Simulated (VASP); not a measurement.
Level of theory: PBEsol GGA, VASP's PBE PAW potentials (set 64) (plane waves; VASP).

A VASP calculation is set up with these files.

**INCAR**
```
# general
SYSTEM =Mn
PREC   =Accurate
ENCUT  =400
LREAL  =.FALSE.
LASPH  =.TRUE.

# electronic loop
EDIFF  =1E-7
NELM   =100
ALGO   =Normal
LMAXMIX=4

# smearing
ISMEAR =-5

# functional
GGA    =PS

# spin
ISPIN  =2
MAGMOM =-0.4

# ions
ISIF   =2

# output
LWAVE  =.FALSE.
LCHARG =.TRUE.
LORBIT =11
NEDOS  =601
```

POSCAR:
```
Mn
2.3787070
 -0.5773502918   0.5773502918   0.5773502918
  0.5773502918  -0.5773502918   0.5773502918
  0.5773502918   0.5773502918  -0.5773502918
Mn
1
Cart
  0.0000000000   0.0000000000   0.0000000000
```

### KPOINTS
```
K-points
0
Gamma
 21 21 21
0 0 0
```

POTCAR, in this order: Mn_pv (PBE.64 set). Program: vasp_std.

### Question
What will the output report for the number of irreducible k-points (NKPTS), number of bands (NBANDS), largest plane-wave count, number of space-group operations, FFT grid (NGX, NGY, NGZ)?

### Answer

```
Property                                      Result
--------------------------------------  ------------
number of irreducible k-points (NKPTS)           286
number of bands (NBANDS)                          10
largest plane-wave count                         201
number of space-group operations                  48
FFT grid (NGX, NGY, NGZ)                16 × 16 × 16
```

The structure comes from a measured Mn entry (Im-3m) of the Crystallography Open Database, whose conditions weren't checked. It was relaxed first, which changed the volume by -29 %.
